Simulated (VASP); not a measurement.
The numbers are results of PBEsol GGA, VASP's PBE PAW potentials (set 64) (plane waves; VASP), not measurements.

A VASP calculation is set up with these files.

### KPOINTS
```
k-points along high-symmetry lines
15
Line-mode
Reciprocal
  0.000000   0.000000   0.000000 ! GAMMA
  0.000000   0.500000   0.000000 ! X

  0.000000   0.500000   0.000000 ! X
  0.500000   0.500000   0.000000 ! M

  0.500000   0.500000   0.000000 ! M
  0.000000   0.000000   0.000000 ! GAMMA

  0.000000   0.000000   0.000000 ! GAMMA
  0.500000   0.500000   0.500000 ! R

  0.500000   0.500000   0.500000 ! R
  0.000000   0.500000   0.000000 ! X

  0.500000   0.500000   0.500000 ! R
  0.500000   0.500000   0.000000 ! M
```

### INCAR
```
ENCUT = 400   ! plane-wave cut-off (eV)
LCHARG = .FALSE.
LASPH = .TRUE.
GGA = PS   ! PBEsol
MAGMOM = -0.0 3*0.2
LWAVE = .FALSE.
LMAXMIX = 4
ISPIN = 2   ! spin-polarised
NELM = 100   ! most electronic steps
SYSTEM = Ni3Al
ISMEAR = 0
PREC = Accurate
LORBIT = 11   ! lm-projected
ALGO = Normal   ! blocked Davidson
EDIFF = 1E-7
LREAL = .FALSE.
SIGMA = 0.05
ICHARG = 11   ! fixed density
```

POSCAR:
```
Ni3Al
1
    3.5185715320     0.0000000000     0.0000000000
    0.0000000000     3.5185715320     0.0000000000
    0.0000000000     0.0000000000     3.5185715320
Al Ni
1 3
Direct
  0.0000000000   0.0000000000   0.0000000000
  0.0000000000   0.5000000000   0.5000000000
  0.5000000000   0.0000000000   0.5000000000
  0.5000000000   0.5000000000   0.0000000000
```

POTCAR, in this order: Al Ni (PBE.64 set). Program: vasp_std. Read from the step before: CHGCAR.

The run wrote:

OSZICAR:
```
       N       E                     dE             d eps       ncg     rms          rms(c)
DAV:   1     0.162541313406E+03    0.16254E+03   -0.12735E+04  7288   0.179E+03
DAV:   2    -0.150925852394E+02   -0.17763E+03   -0.17178E+03  7204   0.338E+02
DAV:   3    -0.228122003031E+02   -0.77196E+01   -0.72491E+01  7796   0.940E+01
DAV:   4    -0.229914962691E+02   -0.17930E+00   -0.17471E+00  8656   0.122E+01
DAV:   5    -0.229964401368E+02   -0.49439E-02   -0.49427E-02  8992   0.189E+00
DAV:   6    -0.229966800164E+02   -0.23988E-03   -0.23988E-03 10404   0.367E-01
DAV:   7    -0.229966837754E+02   -0.37591E-05   -0.37582E-05  9044   0.361E-02
DAV:   8    -0.229966839146E+02   -0.13912E-06   -0.14028E-06  5952   0.454E-03
DAV:   9    -0.229966839195E+02   -0.49695E-08   -0.43970E-08  5484   0.145E-03
   1 F= -.22996684E+02 E0= -.22993756E+02  d E =-.585678E-02  mag=    -0.0001
```

File OUTCAR:
```



 magnetization (x)

# of ion       s       p       d       tot
------------------------------------------
    1        0.000   0.000   0.000   0.000
    2        0.000   0.000  -0.000  -0.000
    3        0.000   0.000  -0.000  -0.000
    4        0.000   0.000  -0.000  -0.000
--------------------------------------------------
tot          0.000   0.000  -0.000  -0.000
```
(Selected blocks of OUTCAR.)

OUTCAR:
```
 val. band max:        9.8793379091   @ k =   0.0714   0.5000   0.0714

 cond. band min:       9.8826034879   @ k =   0.2500   0.2500   0.0000



 spin component 1

 k-point     1 :       0.0000    0.0000    0.0000
  band No.  band energies     occupation
      1      -0.3924      1.00000
      2       5.3633      1.00000
      3       6.0867      1.00000
      4       6.0867      1.00000
      5       6.5116      1.00000
      6       6.5116      1.00000
      7       6.5116      1.00000
      8       8.5111      1.00000
      9       8.5111      1.00000
     10       8.5111      1.00000
     11       9.3592      1.00000
     12       9.3592      1.00000
     13       9.7225      1.00000
     14       9.9717      0.00534
     15       9.9717      0.00534
     16       9.9717      0.00534
     17      10.6777      0.00000
     18      10.6777      0.00000
     19      10.6777      0.00000
     20      16.6179      0.00000

 k-point     2 :       0.0000    0.0357    0.0000
  band No.  band energies     occupation
      1      -0.3764      1.00000
      2       5.3686      1.00000
      3       6.0768      1.00000
      4       6.0971      1.00000
      5       6.5139      1.00000
      6       6.5139      1.00000
      7       6.5156      1.00000
      8       8.5014      1.00000
      9       8.5014      1.00000
     10       8.5066      1.00000
     11       9.3498      1.00000
     12       9.3594      1.00000
     13       9.7163      1.00000
     14       9.9084      0.22321
     15       9.9084      0.22321
     16       9.9716      0.00538
     17      10.6084      0.00000
     18      10.7620      0.00000
     19      10.7620      0.00000
     20      16.6193      0.00000

 k-point     3 :       0.0000    0.0714    0.0000
  band No.  band energies     occupation
      1      -0.3284      1.00000
      2       5.3842      1.00000
      3       6.0469      1.00000
      4       6.1283      1.00000
...
```

The density is held fixed in this step, so its total energy and stress have no physical meaning.

The compound is Ni3Al in the L1_2 structure. It was relaxed first. MAGMOM has no effect here, as the density is read from CHGCAR and held fixed. That density carries no moment, so these are the bands of the non-magnetic state, whereas real Ni3Al is a weak ferromagnet at low temperature. It is a metal: the printed band edges are only the levels on either side of this run's Fermi level, not a gap. That Fermi level and the occupations come from filling the k-points of the path alone, so the true Fermi level is to be taken from the self-consistent run on a regular mesh.
